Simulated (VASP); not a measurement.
VASP ran on this input.

File KPOINTS:
```
Automatic mesh
0
Gamma
8 8 8
0 0 0
```

**POSCAR**
```
BP
1
    0.0000000000     2.2700000000     2.2700000000
    2.2700000000     0.0000000000     2.2700000000
    2.2700000000     2.2700000000     0.0000000000
B P
1 1
Direct
 -0.0154185022   0.0154185022   0.0374449339
  0.2500000000   0.2500000000   0.2500000000
```

**INCAR**
```
SYSTEM = BP
PREC = Accurate
ENCUT = 520
EDIFF = 1E-6
NELM = 100
ALGO = Normal
LREAL = .FALSE.
LASPH = .TRUE.
ISMEAR = 0
SIGMA = 0.05
GGA = PE
LWAVE = .FALSE.
LCHARG = .FALSE.
ISIF = 2
IBRION = 2
NSW = 40
EDIFFG = 0.01
```

POTCAR, in this order: B P (PBE.64 set). Program: vasp_std.

The resulting files:

### standard output
```
 POSCAR found type information on POSCAR B P
 POSCAR found :  2 types and       2 ions
 Reading from existing POTCAR
 Reading from existing POTCAR
 LDA part: xc-table for (Slater+PW92), standard interpolation
 POSCAR, INCAR and KPOINTS ok, starting setup
 WAVECAR not read
 entering main loop
       N       E                     dE             d eps       ncg     rms          rms(c)
DAV:   1     0.998074023313E+01    0.99807E+01   -0.39890E+03  4176   0.883E+02
DAV:   2    -0.132198889644E+02   -0.23201E+02   -0.22573E+02  6272   0.110E+02
DAV:   3    -0.134851277043E+02   -0.26524E+00   -0.26524E+00  5016   0.154E+01
DAV:   4    -0.134857475458E+02   -0.61984E-03   -0.61984E-03  6704   0.754E-01
DAV:   5    -0.134857479088E+02   -0.36300E-06   -0.36299E-06  4952   0.134E-02    0.727E+00
DAV:   6    -0.128676711215E+02    0.61808E+00   -0.16982E+00  4744   0.711E+00    0.395E+00
DAV:   7    -0.127769428646E+02    0.90728E-01   -0.25164E-01  6472   0.311E+00    0.134E+00
DAV:   8    -0.127684927832E+02    0.84501E-02   -0.29557E-02  4520   0.118E+00    0.227E-01
DAV:   9    -0.127687967859E+02   -0.30400E-03   -0.50426E-04  6672   0.209E-01    0.129E-01
DAV:  10    -0.127689930442E+02   -0.19626E-03   -0.31491E-04  4728   0.140E-01    0.298E-02
DAV:  11    -0.127690013341E+02   -0.82898E-05   -0.10360E-05  6528   0.284E-02    0.311E-02
DAV:  12    -0.127690025242E+02   -0.11901E-05   -0.39015E-06  4392   0.137E-02    0.844E-03
DAV:  13    -0.127690023916E+02    0.13253E-06   -0.11907E-07  2136   0.274E-03
   1 F= -.12769002E+02 E0= -.12768977E+02  d E =-.127690E+02
 bond charge predicted
       N       E                     dE             d eps       ncg     rms          rms(c)
DAV:   1    -0.127975744085E+02   -0.28572E-01   -0.22383E+01  4424   0.382E+01    0.180E+00
DAV:   2    -0.128256898976E+02   -0.28115E-01   -0.42920E-01  6792   0.628E+00    0.687E-01
DAV:   3    -0.128204749525E+02    0.52149E-02   -0.10674E-02  4792   0.779E-01    0.275E-01
DAV:   4    -0.128202788149E+02    0.19614E-03   -0.33071E-03  5976   0.442E-01    0.542E-02
DAV:   5    -0.128202899098E+02   -0.11095E-04   -0.29336E-04  4432   0.151E-01    0.293E-02
DAV:   6    -0.128202902200E+02   -0.31019E-06   -0.88076E-06  6000   0.269E-02
   2 F= -.12820290E+02 E0= -.12820290E+02  d E =-.512878E-01
 trial-energy change:   -0.051288  1 .order   -0.068133   -0.586710    0.450444
 bond charge predicted
       N       E                     dE             d eps       ncg     rms          rms(c)
DAV:   1    -0.129214586466E+02   -0.10117E+00   -0.46767E+00  4432   0.173E+01    0.785E-01
DAV:   2    -0.129268095571E+02   -0.53509E-02   -0.83347E-02  6640   0.277E+00    0.306E-01
DAV:   3    -0.129257373597E+02    0.10722E-02   -0.23470E-03  4936   0.371E-01    0.115E-01
DAV:   4    -0.129257167581E+02    0.20602E-04   -0.60983E-04  5880   0.194E-01    0.248E-02
DAV:   5    -0.129257183925E+02   -0.16344E-05   -0.58187E-05  4576   0.667E-02    0.126E-02
DAV:   6    -0.129257183963E+02   -0.37796E-08   -0.24013E-06  5040   0.137E-02
   3 F= -.12925718E+02 E0= -.12925718E+02  d E =-.156716E+00
 reached required accuracy - stopping structural energy minimisation
```

File OUTCAR:
```
------------------------ aborting loop because EDIFF is reached ----------------------------------------
  FORCE on cell =-STRESS in cart. coord.  units (eV):
  Direction    XX          YY          ZZ          XY          YZ          ZX
  --------------------------------------------------------------------------------------
  Total        0.1075192      0.1076110      0.1023680     -0.1277335      0.0216901     -0.0031822
  in kB        7.3635785      7.3698695      7.0107965     -8.7479841      1.4854748     -0.2179386
  external PRESSURE =       7.2480815 kB  Pullay stress =       0.0000000 kB
  volume of cell :       23.39
      direct lattice vectors                 reciprocal lattice vectors
     0.000000000  2.270000000  2.270000000    -0.220264317  0.220264317  0.220264317
     2.270000000  0.000000000  2.270000000     0.220264317 -0.220264317  0.220264317
     2.270000000  2.270000000  0.000000000     0.220264317  0.220264317 -0.220264317
  FREE ENERGIE OF THE ION-ELECTRON SYSTEM (eV)
  ---------------------------------------------------
  free  energy   TOTEN  =       -12.9257183963 eV

  energy  without entropy=      -12.9257183963  energy(sigma->0) =      -12.92571840

 reached required accuracy - stopping structural energy minimisation
```
(Selected blocks of OUTCAR.)

The run ends quietly. Is anything wrong with it?

The cause: EDIFFG is positive, so the stop tests the energy change and not the forces. The run ends without an error. Against the sound run, the energy per atom (σ→0) goes up by 0.002 eV/atom; the pressure goes up by 0.03 GPa; the band gap decreases by 0.14 eV. To mend it, set EDIFFG = -0.01.

The mended run (PBE GGA, plane waves, VASP's PBE PAW potentials (set 64)) converges, and its OSZICAR ends with
```
   7 F= -.12928777E+02 E0= -.12928777E+02  d E =-.612669E-04
```

The compound is BP in the zinc blende structure. In the starting cell atoms are displaced from their ideal sites.
